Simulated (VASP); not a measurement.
Runs of VASP 6.6.1 on AcB. The structure is hexagonal, space group P-6m2 (No. 187). Conventional cell: a = 4.102 Å, b = 4.102 Å, c = 4.003 Å, α = 90.00°, β = 90.00°, γ = 120.00°. Ac (site symmetry -6m2) is surrounded by 6 B at 3.10 Å. B (site symmetry -6m2) has 6 Ac at 3.10 Å as nearest neighbours. The cell comes from a database or a generator and needn't be the stable form of this composition.

```csv
task,level,potentials or basis,cell,k mesh,cutoff (eV),k mesh for the DOS,occupations for the DOS,gap on the mesh (eV),pressure (GPa)
single point,LDA,"VASP PAW LDA potentials, release 64 (Ac, B)","level: DFT LDA, scalar-relativistic, plane waves, PAW",10 × 10 × 10,520,-,-,none,-3.8
single point,PBE,"VASP PAW PBE potentials, release 64 (Ac, B)","P-6m2, 29.16 Å³/atom",6 × 6 × 6,520,-,-,none,(a)
single point,PBE,"VASP PAW PBE potentials, release 64 (Ac, B)","P-6m2, 24.99 Å³/atom",10 × 10 × 10,520,-,-,none,0.2
relaxation of shape and atoms at fixed volume,PBE,"VASP PAW PBE potentials, release 64 (Ac, B)",relaxed at fixed volume,10 × 10 × 10,600,-,-,none,0.2
```

Alike in all rows: no spin polarisation; smearing gaussian 0.05 eV.

Task: Fill in the values left out.

Result: (a) -5.9.

Caveats: spin-orbit coupling is left out, which moves the levels of the heavy elements.

A k mesh can miss the band edges, and the runs leave out spin-orbit coupling on Ac.

A gap of «none» marks a metal or a gap under the smearing width.

Wall time of the runs with 2 atoms in the input: PBE single point (2 runs), 11 to 28 s each; LDA single point, 26 s; PBE cell relaxation, 71 s. They ran on one MPI rank of Intel Xeon 6975P-C (Granite Rapids). Launch command: `mpirun -np 1 vasp_std > vasp.out`. Each time covers all that its run computed. The hosts were shared with other jobs.
